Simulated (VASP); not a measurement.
```
Fe
1.0
   -1.42068     1.40085     1.47364
    1.42068    -1.40085     1.47364
    1.42068     1.40085    -1.47364
Fe
1
Direct
  0.00000   0.00000   0.00000
```
Starting moments (μB, in the order of the record's atoms Fe): 2.5.

The base run (VASP): PBE GGA, plane waves, VASP's PBE PAW potentials (set 64). Settings: 400 eV cut-off, 16×16×16 Γ-centred mesh, first-order Methfessel-Paxton smearing of 0.10 eV, potentials Fe.

One setting is varied; ΔE counts from the base run. The base run took about 20 core-seconds. Times come from single runs on busy shared machines, so they are rough: good to a factor of about 2.

```json
[
 {"setting": "base run", "cost over the base run": "reference", "electronic steps": "15", "ΔE (meV/atom)": "0.0"},
 {"setting": "AMIX = 0.2, BMIX = 0.0001, IMIX = 1", "cost over the base run": "within a factor of 2", "electronic steps": "27", "ΔE (meV/atom)": "0.0"},
 {"setting": "AMIX = 0.1, BMIX = 0.0001, IMIX = 1", "cost over the base run": "about 3 times", "electronic steps": "48", "ΔE (meV/atom)": "0.0"},
 {"setting": "AMIX = 0.1, BMIX = 3.0, IMIX = 1", "cost over the base run": "about 4 times", "electronic steps": "61", "ΔE (meV/atom)": "0.0"},
 {"setting": "AMIX = 0.05, BMIX = 0.0001, IMIX = 1", "cost over the base run": "…", "electronic steps": "…", "ΔE (meV/atom)": "0.0"}
]
```

Q: What belongs in the gaps?

A: 
- AMIX = 0.05, BMIX = 0.0001, IMIX = 1, cost over the base run: about 5 times
- AMIX = 0.05, BMIX = 0.0001, IMIX = 1, electronic steps: 87

Left out are runs that failed, have no time on record or changed the cell.

The compound is Fe in the bcc structure. The cell was not relaxed at this level, it is distorted from the ideal structure.
